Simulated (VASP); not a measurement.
## SnI2: single point with PBE

Crystal: SnI2.

```
CELL_PARAMETERS angstrom
4.34321 0.00000 0.00000
-2.17160 3.87766 0.00000
0.00000 0.00000 7.01266
ATOMIC_POSITIONS crystal
Sn 0.00000 0.00000 0.00000
I 0.32988 0.65976 0.26902
I 0.67012 0.34024 0.73098
```

The cell was built by a generator and needn't be a form met in nature.

The cell isn't the ideal one: uniaxial_x strain -3.0%.

* Program: VASP 6.6.1
* Task: single point
* Functional: PBE
* Potentials or basis: VASP PAW PBE potentials, release 64 (Sn_d, I)
* Cutoff: 520 eV
* k mesh: 6 × 6 × 4
* Occupations: fermi-dirac, width 0.02 eV
* Spin: no spin polarisation

| Property | Result |
| --- | --- |
| Pressure | 1.9 GPa |
| Largest force | 0.051 eV/Å |
| Band gap on the k mesh | 1.65 eV, direct |

Forces in eV/Å, atoms in the order of the input:
```
Sn   0.000  0.000  0.000
I    0.000 -0.002  0.051
I    0.000  0.002 -0.051
```

Stress tensor (GPa, compression positive):
```
 2.30  0.00  0.00
 0.00  1.66 -0.11
 0.00 -0.11  1.63
```

Levels at points of the mesh, in eV from the valence-band top:
```
           k point  band 12  band 13  band 14  band 15  band 16  band 17
(0.00, 0.00, 0.00)    -1.47    -1.46    -1.26     1.95     2.66     2.73
(0.50, 0.00, 0.00)    -2.37    -1.49    -0.73     2.10     2.87     3.90
(0.00, 0.50, 0.00)    -2.30    -1.35    -0.59     2.29     3.02     3.91
(0.00, 0.00, 0.50)    -1.40    -1.28     0.00     1.65     2.47     2.55
(0.50, 0.00, 0.50)    -1.98    -1.86    -1.19     2.40     2.90     3.36
(0.00, 0.50, 0.50)    -1.97    -1.74    -1.10     2.54     3.05     3.48
```

It took 110 s on 1 thread of AMD EPYC 7R43 64-Core Processor (Zen 3), on a shared host, peak memory 0.27 GiB.

Caveat: spin-orbit coupling is left out, which moves the levels of the heavy elements; this functional lacks dispersion, which binds the layers, so the pressure and a relaxed spacing across them are unreliable. A k mesh can miss the band edges.
